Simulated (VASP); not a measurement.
Input of a VASP 6.6.1 run:

Contents of INCAR:

```
  ALGO = Normal
  EDIFF = 1E-7
  ENCUT = 520
  GGA = CA
  ISIF = 2
  ISMEAR = -1
  LASPH = True
  LCHARG = False
  LREAL = False
  LWAVE = False
  NBANDS = 34
  NELM = 60
  PREC = Accurate
  SIGMA = 0.05
```

The input KPOINTS:

```
k-points
0
Gamma
  3 4 3
```

File POSCAR:

```
Sr2CdPt2
1.0
   -2.2797710000      2.8539500000      4.4596610000
    4.5920150000     -0.0058760000      0.0199110000
    2.2721230000      2.8603070000     -4.4675640000
Pt Cd Sr
2 1 2
Direct
    0.7316592029      0.4823571302      0.7266931655
    0.2676985212      0.4602234104      0.2464578376
   -0.0030345933      0.9713206845      0.0054071321
    0.7297993873      0.1935762573      0.3239175000
    0.3062863152      0.7775871774      0.7311191676
```

Potentials or basis: VASP PAW LDA potentials, release 64 (Pt, Cd, Sr_sv).

The run is started by

```bash
$ cat potpaw_LDA.64/Pt/POTCAR potpaw_LDA.64/Cd/POTCAR potpaw_LDA.64/Sr_sv/POTCAR > POTCAR
$ mpirun -np 1 vasp_std > vasp.out
```

Problem. What does it give for the band gap on the k mesh?

Solution. None (metal or under the smearing width).

Problem. What does it give for the pressure?

Solution. 0.5 GPa.

Stress tensor (GPa, compression positive):
```
 1.17  1.08  0.28
 1.08 -0.06 -0.41
 0.28 -0.41  0.44
```

Caveat: the k mesh is coarse (spacing up to 0.44 Å⁻¹), so the values aren't converged; forces of over 1 eV/Å show positions far from the minimum, so gaps and moduli don't describe the material at rest. The run has no spin-orbit coupling, so splittings on Pt are missing.

The LDA single point behind this (5 atoms in its input) took 47 s on one MPI rank of Intel Xeon 6975P-C (Granite Rapids). The host was shared, so the time is rough.
